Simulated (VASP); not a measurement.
# CsSn3 (Fm-3m) in VASP: further runs

The runs below take CsSn3 through single point, relaxation of cell and atoms, with PBE.

Everything below comes from runs of VASP 6.6.1. Logs are shortened: lines on timing, memory, paths and dates and some standing lists are left out, and cuts for length are marked.

## Step 1: The cell of the first run

The structure is cubic, space group Fm-3m (No. 225). The conventional cell has a = 8.130 Å, b = 8.130 Å, c = 8.130 Å, α = 90.00°, β = 90.00°, γ = 90.00°. Cs (site symmetry m-3m) has 14 Sn at 3.52 to 4.07 Å within 4.6 Å. Within 4.6 Å of Sn (site symmetry -43m) lie 4 Cs at 3.52 Å and 10 Sn at 3.52 to 4.07 Å. Sn (site symmetry m-3m) has 8 Sn at 3.52 Å and 6 Cs at 4.07 Å within 4.6 Å.

The cell was generated, and may not be a known phase.

## Step 2: Single point, PBE

INCAR reads:

```
SYSTEM = CsSn3
PREC = Accurate
ENCUT = 500
EDIFF = 1E-6
ISMEAR = 0
SIGMA = 0.1
LREAL = .FALSE.
LASPH = .TRUE.
NELM = 120
ALGO = Normal
ISIF = 2
LWAVE = .FALSE.
LCHARG = .FALSE.
GGA = PE
NBANDS = 34
GGA_COMPAT = .FALSE.
```

KPOINTS reads:

```
Automatic mesh
0
G
  4 4 4
  0 0 0
```

POSCAR reads:

```
CsSn3
1.0
    0.0000000000      4.0651708921      4.0651708921
    4.0651708921      0.0000000000      4.0651708921
    4.0651708921      4.0651708921      0.0000000000
Cs Sn
1 3
Direct
    0.5000000000      0.5000000000      0.5000000000
    0.2500000000      0.2500000000      0.2500000000
    0.0000000000      0.0000000000      0.0000000000
    0.7500000000      0.7500000000      0.7500000000
```

Potentials or basis: VASP PAW PBE potentials, release 64 (Cs_sv, Sn_d).

Run with:

```sh
$ cat potpaw_PBE.64/Cs_sv/POTCAR potpaw_PBE.64/Sn_d/POTCAR > POTCAR
$ mpirun -np 1 vasp_std > vasp.out
```

OUTCAR:

```text
SYSTEM = CsSn3
   PREC = Accurate
   ENCUT = 500
   EDIFF = 1E-6
   ISMEAR = 0
   LREAL = .FALSE.
   LASPH = .TRUE.
   NELM = 120
   ISIF = 2
   GGA = PE

 ion  position               nearest neighbor table
   1  0.500  0.500  0.500-
   2  0.250  0.250  0.250-   3 3.52   3 3.52   3 3.52   3 3.52
   3  0.000  0.000  0.000-   2 3.52   4 3.52   4 3.52   4 3.52   4 3.52   2 3.52   2 3.52   2 3.52

   4  0.750  0.750  0.750-   3 3.52   3 3.52   3 3.52   3 3.52

  LATTYP: Found a face centered cubic cell.
 ALAT       =     8.1303417842

  Lattice vectors:

 A1 = (   0.0000000000,   4.0651708921,   4.0651708921)
 A2 = (   4.0651708921,   0.0000000000,   4.0651708921)
 A3 = (   4.0651708921,   4.0651708921,   0.0000000000)

Analysis of symmetry for initial positions (statically):
=====================================================================
 Subroutine PRICEL returns:
 Original cell was already a primitive cell.

 Routine SETGRP: Setting up the symmetry group for a
 face centered cubic supercell.

 Subroutine GETGRP returns: Found 48 space group operations
 (whereof 48 operations were pure point group operations)
 out of a pool of 48 trial point group operations.

The static configuration has the point symmetry O_h .

Analysis of symmetry for dynamics (positions and initial velocities):
=====================================================================
 Subroutine PRICEL returns:
 Original cell was already a primitive cell.

 Routine SETGRP: Setting up the symmetry group for a
 face centered cubic supercell.

 Subroutine GETGRP returns: Found 48 space group operations
 (whereof 48 operations were pure point group operations)
 out of a pool of 48 trial point group operations.

The dynamic configuration has the point symmetry O_h .

 Subroutine INISYM returns: Found 48 space group operations
 (whereof 48 operations are pure point group operations),
 and found     1 'primitive' translations

----------------------------------------------------------------------------------------

                                     Primitive cell

  volume of cell :     134.3589

  direct lattice vectors                    reciprocal lattice vectors
[... 70 lines left out ...]
   LSORBIT =      F    spin-orbit coupling
   LASPH  =      T    aspherical Exc in radial PAW
   ENCUT  =  500.0 eV  36.75 Ry    6.06 a.u.  10.48 10.48 10.48*2*pi/ulx,y,z
   NELM   =    120;   NELMIN=  2; NELMDL= -5     # of ELM steps
   EDIFF  = 0.1E-05   stopping-criterion for ELM
   LREAL  =      F    real-space projection
   EDIFFG = 0.1E-04   stopping-criterion for IOM
   NSW    =      0    number of steps for IOM
   IBRION =     -1    ionic relax: 0-MD 1-quasi-New 2-CG
   NFREE  =      0    steps in history (QN), initial steepest desc. (CG)
   ISIF   =      2    stress and relaxation
   ISYM   =      2    0-nonsym 1-usesym 2-fastsym
   POTIM  = 0.5000    time-step for ionic-motion
   TEBEG  =    0.0;   TEEND  =   0.0 temperature during run
   PSTRESS=    0.0 pullay stress
   NELECT =      51.0000    total number of electrons
   NUPDOWN=      -1.0000    fix difference up-down
   EMIN   =  10.00;   EMAX   =-10.00  energy-range for DOS
   EFERMI =   0.00;   METHOD = LEGACY
   ISMEAR =     0;   SIGMA  =   0.10  broadening in eV -4-tet -1-fermi 0-gaus
   EFERMI_NEDOS =   21; number of points for ismear=-14 and -15
   IALGO  =     38    algorithm
   IMIX   =      4    mixing-type and parameters
     AMIX     =   0.40;   BMIX     =  1.00
     AMIX_MAG =   1.60;   BMIX_MAG =  1.00
  volume/ion in A,a.u.               =      33.59       226.67
  Fermi-wavevector in a.u.,A,eV,Ry     =   1.185339  2.239967 19.116589  1.405030
  Thomas-Fermi vector in A             =   2.321535
   LORBIT       =      0    0 simple, 1 ext, 2 COOP (PROOUT), +10 PAW based schemes
   GGA     = PE    functional components
   LHFCALC =     F    Hartree Fock is set to
   AEXX    =    0.0000 exact exchange contribution
   IVDW    =     0    specifies the selected vdW correction
   LEPSILON=     F    determine dielectric tensor
   LRPA    =     F    only Hartree local field effects (RPA)
 non-spin polarized calculation
 Gauss-broadening in eV      SIGMA  =   0.10
  energy-cutoff  :      500.00
  volume of cell :      134.36
 maximum number of plane-waves:      3479
 NGX is ok and might be reduce to    42
   NGX = 21   NGY = 21   NGZ = 21

 number of electron      51.0000000 magnetization

 Free energy of the ion-electron system (eV)
  ---------------------------------------------------
  ext. energy  EPLUGINS =         0.00000000
  ---------------------------------------------------
  free energy    TOTEN  =       -11.76523909 eV

  energy without entropy =      -11.76192606  energy(sigma->0) =      -11.76358258

 E-fermi :   5.4066     XC(G=0):  -9.4718

 val. band max:        5.0241844353   @ k =   0.2500   0.0000   0.0000
 cond. band min:       5.4750546119   @ k =   0.2500   0.2500   0.0000
 fundamental gap:      0.4508701766
 Fermi energy:         5.4066450336

 k-point     1 :       0.0000    0.0000    0.0000
  band No.  band energies     occupation
      1     -16.5754      2.00000
      2     -16.1277      2.00000
      3     -16.1277      2.00000
      4     -16.1277      2.00000
      5     -16.1275      2.00000
      6     -16.1275      2.00000
[... 285 lines left out ...]
     33      11.5168      0.00000
     34      11.9912      0.00000

------------------------ aborting loop because EDIFF is reached ----------------------------------------

  FORCE on cell =-STRESS in cart. coord.  units (eV):
  Direction    XX          YY          ZZ          XY          YZ          ZX
  --------------------------------------------------------------------------------------
  -------------------------------------------------------------------------------------
  Total       -0.1640800     -0.1640800     -0.1640800      0.0000000     -0.0000000      0.0000000
  in kB       -1.9565905     -1.9565905     -1.9565905      0.0000000     -0.0000000      0.0000000
  external PRESSURE =      -1.9565905 kB  Pullay stress =       0.0000000 kB

 VOLUME and BASIS-vectors are now :
 -----------------------------------------------------------------------------
  energy-cutoff  :      500.00
  volume of cell :      134.36
      direct lattice vectors                 reciprocal lattice vectors
     0.000000000  4.065170892  4.065170892    -0.122996059  0.122996059  0.122996059
     4.065170892  0.000000000  4.065170892     0.122996059 -0.122996059  0.122996059
     4.065170892  4.065170892  0.000000000     0.122996059  0.122996059 -0.122996059

 POSITION                                       TOTAL-FORCE (eV/Angst)
 -----------------------------------------------------------------------------------
      4.06517      4.06517      4.06517        -0.000000      0.000000     -0.000000
      2.03259      2.03259      2.03259        -0.000000     -0.000000     -0.000000
      0.00000      0.00000      0.00000        -0.000000      0.000000     -0.000000
      6.09776      6.09776      6.09776         0.000000      0.000000      0.000000
 -----------------------------------------------------------------------------------
    total drift:                               -0.000000     -0.000000      0.000000

  FREE ENERGIE OF THE ION-ELECTRON SYSTEM (eV)
  ---------------------------------------------------
  free  energy   TOTEN  =       -11.7652390926 eV

  energy  without entropy=      -11.7619260617  energy(sigma->0) =      -11.76358258
```

Wall time 73 s (1 thread of Intel Xeon 8259CL, shared host); peak memory 0.25 GiB.

Results:

- Free energy: -11.7652 eV
- Pressure: -0.2 GPa
- Band gap on the k mesh: zero (an odd number of electrons rules out a gap without spin polarisation)

Levels at points of the mesh, in eV from the Fermi level:
| k point | band 21 | band 22 | band 23 | band 24 | band 25 | band 26 | band 27 | band 28 | band 29 | band 30 |
| --- | --- | --- | --- | --- | --- | --- | --- | --- | --- | --- |
| (0.00, 0.00, 0.00) | -5.62 | -4.15 | -1.59 | -1.59 | -1.59 | -0.61 | -0.61 | -0.61 | 2.60 | 2.60 |
| (0.50, 0.00, 0.00) | -6.75 | -5.19 | -2.04 | -2.04 | -0.76 | 0.31 | 0.31 | 1.86 | 2.04 | 2.04 |
| (0.50, 0.50, 0.00) | -6.55 | -6.15 | -2.00 | -2.00 | -0.58 | 1.41 | 1.41 | 1.92 | 2.68 | 3.69 |

Caveat: spin-orbit coupling is left out, which moves the levels of the heavy elements.

## Step 3: Single point, PBE

This run uses another cell than the first one, of 40.69 Å³/atom.

INCAR reads:

```
SYSTEM = CsSn3
PREC = Accurate
ENCUT = 500
EDIFF = 1E-6
ISMEAR = 0
SIGMA = 0.1
LREAL = .False.
LASPH = .True.
NELM = 120
ALGO = Normal
ISIF = 2
LWAVE = .False.
LCHARG = .False.
GGA = PE
NBANDS = 34
GGA_COMPAT = .False.
```

KPOINTS reads:

```
Automatic mesh
0
Gamma
  4 4 4
  0 0 0
```

POSCAR reads:

```
CsSn3
1.0
    0.0000000000      4.3336046400      4.3336046400
    4.3336046400      0.0000000000      4.3336046400
    4.3336046400      4.3336046400      0.0000000000
Cs Sn
1 3
Direct
    0.5000000000      0.5000000000      0.5000000000
    0.2500000000      0.2500000000      0.2500000000
    0.0000000000      0.0000000000      0.0000000000
    0.7500000000      0.7500000000      0.7500000000
```

Potentials or basis: VASP PAW PBE potentials, release 64 (Cs_sv, Sn_d).

Run with:

```sh
$ cat potpaw_PBE.64/Cs_sv/POTCAR potpaw_PBE.64/Sn_d/POTCAR > POTCAR
$ mpirun -np 1 vasp_std > vasp.out
```

OUTCAR:

```text
SYSTEM = CsSn3
   PREC = Accurate
   ENCUT = 500
   EDIFF = 1E-6
   ISMEAR = 0
   LREAL = .False.
   LASPH = .True.
   NELM = 120
   ISIF = 2
   GGA = PE

 ion  position               nearest neighbor table
   1  0.500  0.500  0.500-
   2  0.250  0.250  0.250-   3 3.75   3 3.75   3 3.75   3 3.75
   3  0.000  0.000  0.000-   4 3.75   4 3.75   4 3.75   2 3.75   2 3.75   2 3.75   4 3.75   2 3.75

   4  0.750  0.750  0.750-   3 3.75   3 3.75   3 3.75   3 3.75

  LATTYP: Found a face centered cubic cell.
 ALAT       =     8.6672092800

  Lattice vectors:

 A1 = (   0.0000000000,   4.3336046400,   4.3336046400)
 A2 = (   4.3336046400,   0.0000000000,   4.3336046400)
 A3 = (   4.3336046400,   4.3336046400,   0.0000000000)

Analysis of symmetry for initial positions (statically):
=====================================================================
 Subroutine PRICEL returns:
 Original cell was already a primitive cell.

 Routine SETGRP: Setting up the symmetry group for a
 face centered cubic supercell.

 Subroutine GETGRP returns: Found 48 space group operations
 (whereof 48 operations were pure point group operations)
 out of a pool of 48 trial point group operations.

The static configuration has the point symmetry O_h .

Analysis of symmetry for dynamics (positions and initial velocities):
=====================================================================
 Subroutine PRICEL returns:
 Original cell was already a primitive cell.

 Routine SETGRP: Setting up the symmetry group for a
 face centered cubic supercell.

 Subroutine GETGRP returns: Found 48 space group operations
 (whereof 48 operations were pure point group operations)
 out of a pool of 48 trial point group operations.

The dynamic configuration has the point symmetry O_h .

[... 99 lines left out ...]
   EFERMI =   0.00;   METHOD = LEGACY
   ISMEAR =     0;   SIGMA  =   0.10  broadening in eV -4-tet -1-fermi 0-gaus
   EFERMI_NEDOS =   21; number of points for ismear=-14 and -15
   IALGO  =     38    algorithm
   IMIX   =      4    mixing-type and parameters
     AMIX     =   0.40;   BMIX     =  1.00
     AMIX_MAG =   1.60;   BMIX_MAG =  1.00
  volume/ion in A,a.u.               =      40.69       274.61
  Fermi-wavevector in a.u.,A,eV,Ry     =   1.111917  2.101218 16.821683  1.236359
  Thomas-Fermi vector in A             =   2.248485
   LORBIT       =      0    0 simple, 1 ext, 2 COOP (PROOUT), +10 PAW based schemes
   GGA     = PE    functional components
   LHFCALC =     F    Hartree Fock is set to
   AEXX    =    0.0000 exact exchange contribution
   IVDW    =     0    specifies the selected vdW correction
   LEPSILON=     F    determine dielectric tensor
   LRPA    =     F    only Hartree local field effects (RPA)
 non-spin polarized calculation
 Gauss-broadening in eV      SIGMA  =   0.10
  energy-cutoff  :      500.00
  volume of cell :      162.77
 maximum number of plane-waves:      4156
 NGX is ok and might be reduce to    48
   NGX = 23   NGY = 23   NGZ = 23

 number of electron      50.9999998 magnetization

 Free energy of the ion-electron system (eV)
  ---------------------------------------------------
  ext. energy  EPLUGINS =         0.00000000
  ---------------------------------------------------
  free energy    TOTEN  =       -11.36486863 eV

  energy without entropy =      -11.36094435  energy(sigma->0) =      -11.36290649

 E-fermi :   3.8718     XC(G=0):  -8.6432

 val. band max:        3.6472049582   @ k =   0.2500   0.0000   0.0000
 cond. band min:       3.9464096679   @ k =   0.2500   0.2500   0.0000
 fundamental gap:      0.2992047097
 Fermi energy:         3.8717985291

 k-point     1 :       0.0000    0.0000    0.0000
  band No.  band energies     occupation
      1     -18.1201      2.00000
      2     -17.7477      2.00000
      3     -17.7477      2.00000
      4     -17.7477      2.00000
      5     -17.7458      2.00000
      6     -17.7458      2.00000
[... 285 lines left out ...]
     33       9.3189      0.00000
     34       9.7590      0.00000

------------------------ aborting loop because EDIFF is reached ----------------------------------------

  FORCE on cell =-STRESS in cart. coord.  units (eV):
  Direction    XX          YY          ZZ          XY          YZ          ZX
  --------------------------------------------------------------------------------------
  -------------------------------------------------------------------------------------
  Total       -3.7282358     -3.7282358     -3.7282358      0.0000000     -0.0000000      0.0000000
  in kB      -36.6974676    -36.6974676    -36.6974676      0.0000000     -0.0000000      0.0000000
  external PRESSURE =     -36.6974676 kB  Pullay stress =       0.0000000 kB

 VOLUME and BASIS-vectors are now :
 -----------------------------------------------------------------------------
  energy-cutoff  :      500.00
  volume of cell :      162.77
      direct lattice vectors                 reciprocal lattice vectors
     0.000000000  4.333604640  4.333604640    -0.115377392  0.115377392  0.115377392
     4.333604640  0.000000000  4.333604640     0.115377392 -0.115377392  0.115377392
     4.333604640  4.333604640  0.000000000     0.115377392  0.115377392 -0.115377392

 POSITION                                       TOTAL-FORCE (eV/Angst)
 -----------------------------------------------------------------------------------
      4.33360      4.33360      4.33360        -0.000000     -0.000000     -0.000000
      2.16680      2.16680      2.16680        -0.000000     -0.000000     -0.000000
      0.00000      0.00000      0.00000        -0.000000     -0.000000     -0.000000
      6.50041      6.50041      6.50041         0.000000      0.000000      0.000000
 -----------------------------------------------------------------------------------
    total drift:                               -0.000000     -0.000000      0.000000

  FREE ENERGIE OF THE ION-ELECTRON SYSTEM (eV)
  ---------------------------------------------------
  free  energy   TOTEN  =       -11.3648686277 eV

  energy  without entropy=      -11.3609443538  energy(sigma->0) =      -11.36290649
```

OSZICAR:

```text
N       E                     dE             d eps       ncg     rms          rms(c)
DAV:   1     0.488416996153E+03    0.48842E+03   -0.23699E+04   552   0.177E+03
DAV:   2     0.593189125429E+02   -0.42910E+03   -0.41747E+03   544   0.475E+02
DAV:   3    -0.761014153204E+01   -0.66929E+02   -0.65958E+02   674   0.174E+02
DAV:   4    -0.112844422683E+02   -0.36743E+01   -0.36658E+01   574   0.437E+01
DAV:   5    -0.114042002979E+02   -0.11976E+00   -0.11973E+00   748   0.811E+00    0.148E+00
DAV:   6    -0.113719529592E+02    0.32247E-01   -0.10466E-01   650   0.256E+00    0.797E-01
DAV:   7    -0.113646198679E+02    0.73331E-02   -0.43146E-02   646   0.156E+00    0.215E-01
DAV:   8    -0.113648116843E+02   -0.19182E-03   -0.43893E-03   740   0.552E-01    0.636E-02
DAV:   9    -0.113648619045E+02   -0.50220E-04   -0.27716E-04   712   0.135E-01    0.259E-02
DAV:  10    -0.113648711238E+02   -0.92193E-05   -0.33178E-05   660   0.321E-02    0.693E-03
DAV:  11    -0.113648691654E+02    0.19584E-05   -0.37164E-06   576   0.183E-02    0.221E-03
DAV:  12    -0.113648686277E+02    0.53764E-06   -0.33367E-07   330   0.482E-03
   1 F= -.11364869E+02 E0= -.11362906E+02  d E =-.392427E-02
```

Run time: 89 s. Hardware: 1 thread of Intel Xeon 8259CL, shared host; peak memory 0.32 GiB.

What came out:

```yaml
Free_energy: -11.3649 eV
Pressure: -3.7 GPa
Band_gap_on_the_k_mesh: zero (an odd number of electrons rules out a gap without spin polarisation)
```

Levels at points of the mesh, in eV from the Fermi level:
```csv
k point,band 23,band 24,band 25,band 26,band 27,band 28
"(0.00, 0.00, 0.00)",-1.19,-1.19,-1.19,-0.44,-0.44,-0.44
"(0.50, 0.00, 0.00)",-1.58,-1.58,-0.87,0.20,0.20,1.22
"(0.50, 0.50, 0.00)",-1.77,-1.77,-0.75,1.24,1.24,1.34
```

Caveat: the cell stands under tension; spin-orbit coupling is left out, which moves the levels of the heavy elements.

(Continued in part 2 of 3.)

The gap in the log of VASP goes by the Fermi energy; the results here count the filled bands.